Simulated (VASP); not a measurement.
```yaml
crystal:
  lattice:
    - [0.00000, 3.30939, 3.30939]
    - [3.30939, 0.00000, 3.30939]
    - [3.30939, 3.30939, 0.00000]
  atoms:
    - { symbol: Sn, position: [0.00000, 0.00000, 0.00000] }
    - { symbol: Sn, position: [0.25000, 0.25000, 0.25000] }
```

The base run (VASP): PBE GGA, plane waves, VASP's PBE PAW potentials (set 64). Run with 400 eV cut-off, 6×6×6 Γ-centred mesh, Gaussian smearing of 0.050 eV, potentials Sn_d.

One setting is varied; ΔE counts from the most expensive setting. The base run took about 9 core-seconds. The timings are rough (shared machines, no repeats); factors under 2 mean little.

Pressures at a finite cut-off, here 400 eV, hold a Pulay part, which wasn't tested here.

| setting | cost over the base run | electronic steps | ΔE (meV/atom) | pressure (GPa) |
|---|---|---|---|---|
| KPOINTS 2×2×2 Γ-centred mesh | about 1/3 | 12 | 988.1 | 8.47 |
| KPOINTS 4×4×4 Γ-centred mesh | about 1/2 | 12 | 89.1 | 1.12 |
| KPOINTS 5×5×5 Γ-centred mesh | within a factor of 2 | 12 | 36.4 | 0.72 |
| KPOINTS 8×8×8 Γ-centred mesh | within a factor of 2 | 12 | 3.8 | 0.53 |
| base run | reference | 12 | 15.8 | 0.59 |
| KPOINTS 9×9×9 Γ-centred mesh | within a factor of 2 | 12 | 1.8 | 0.54 |
| KPOINTS 10×10×10 Γ-centred mesh | within a factor of 2 | 12 | 0.7 | 0.55 |
| KPOINTS 11×11×11 Γ-centred mesh | within a factor of 2 | 12 | 0.0 | 0.55 |

Left out are runs that failed, have no time on record or changed the cell.

The compound is Sn in the diamond structure, grey tin, stable below 13 °C. The cell was not relaxed at this level.
